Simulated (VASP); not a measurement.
A 63-atom supercell of BN (zinc blende) holds C on the B site with a neighbouring N vacancy in charge state +1. It is relaxed twice, with the total moment held at 1 and at 3 μB. The numbers are results of PBE GGA, VASP's PBE PAW potentials (set 64) (plane waves; VASP), not measurements. Run with PREC = Normal, LREAL = Auto, ISYM = 0, NELECT = 251.0, EDIFF = 1E-5, 400 eV cut-off, 1×1×1 Γ-centred mesh, Gaussian smearing of 0.050 eV, potentials B N C.

The cell is charged, with a uniform compensating background. The supercell is sampled at Γ alone, which is coarse: total energies, pressure and levels can be off, energies of defects by several tenths of an eV.

Task: Which spin state lies lower, and by how much?

Result: The state with 1 μB lies lower, by 3.69 eV.

The cell is a supercell with a defect, built from BN (zinc blende).
